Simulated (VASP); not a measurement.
Crystal: Ca2TiN2.

```
Ca Ti N
1.0
     3.60000    0.00000    0.00000
    -1.80000    3.11769    0.00000
     0.00000    0.00000    7.04000
Ca Ti N
2 1 2
Direct
  0.33333 0.66667 0.59000
  0.66667 0.33333 0.41000
  0.00000 0.00000 0.00000
  0.66667 0.33333 0.85000
  0.33333 0.66667 0.15000
```

The cell was built by a generator and needn't be a form met in nature.

```yaml
Program: VASP 6.6.1
Task: relaxation of cell and atoms
Functional: PBE
Potentials_or_basis: VASP PAW PBE potentials, release 64 (Ca_sv, Ti_sv, N)
Cutoff: 520 eV
k_mesh: 5 × 5 × 2
Occupations: gaussian, width 0.15 eV
Spin: no spin polarisation
```

At the start: pressure -11.3 GPa; volume 15.80 Å³/atom.

Where does the relaxation end?

Over 14 steps the energy falls by 1213.8 meV/atom and the volume is 15.61 Å³/atom (-1.2 %); space group P-3m1 (No. 164, to 0.05 Å).

Step by step:
| step | energy change (eV) | largest force (eV/Å) | pressure (GPa) | volume (Å³) |
| --- | --- | --- | --- | --- |
| 1 | 0.0000 | 5.1158 | -11.27 | 79.01 |
| 2 | -2.7230 | 3.2525 | 1.36 | 66.97 |
| 3 | -3.0187 | 1.1495 | 15.11 | 61.80 |
| 4 | -3.0386 | 1.5808 | 12.32 | 62.68 |
| 5 | -3.8522 | 1.2253 | 8.47 | 68.66 |
| 6 | -3.9726 | 2.1935 | 7.63 | 71.96 |
| 7 | -4.7710 | 2.2635 | -4.56 | 82.05 |
| 8 | -4.8433 | 2.1824 | -8.25 | 86.30 |
| 9 | -5.6490 | 1.6816 | -7.80 | 84.39 |
| 10 | -5.7178 | 1.4532 | -7.32 | 83.79 |
| 11 | -5.9844 | 0.6615 | 5.97 | 74.90 |
| 12 | -6.0236 | 0.7109 | 2.28 | 77.05 |
| 13 | -6.0686 | 0.0481 | 0.25 | 78.11 |
| 14 | -6.0691 | 0.0590 | 0.08 | 78.07 |

Final structure:
```cif
data_structure
_symmetry_space_group_name_H-M 'P 1'
_symmetry_Int_Tables_number 1
_cell_length_a 3.2406
_cell_length_b 3.2406
_cell_length_c 8.5843
_cell_angle_alpha 90.000
_cell_angle_beta 90.000
_cell_angle_gamma 120.000
_cell_volume 78.07
loop_
_atom_site_label
_atom_site_type_symbol
_atom_site_fract_x
_atom_site_fract_y
_atom_site_fract_z
_atom_site_occupancy
Ca1 Ca 0.33333 0.66667 0.69980 1
Ca2 Ca 0.66667 0.33333 0.30020 1
Ti1 Ti 0.00000 0.00000 0.00000 1
N1 N 0.66667 0.33333 0.86664 1
N2 N 0.33333 0.66667 0.13336 1
```

Caveat: the k mesh is coarse (spacing up to 0.45 Å⁻¹), so the values aren't converged.

Timing: the PBE cell relaxation behind this (5 atoms in its input) needed 3.1 min of wall time on one MPI rank of Intel Xeon 6975P-C (Granite Rapids). The command was `mpirun -np 1 vasp_std > vasp.out`. The host was shared with other jobs, which can slow a run.
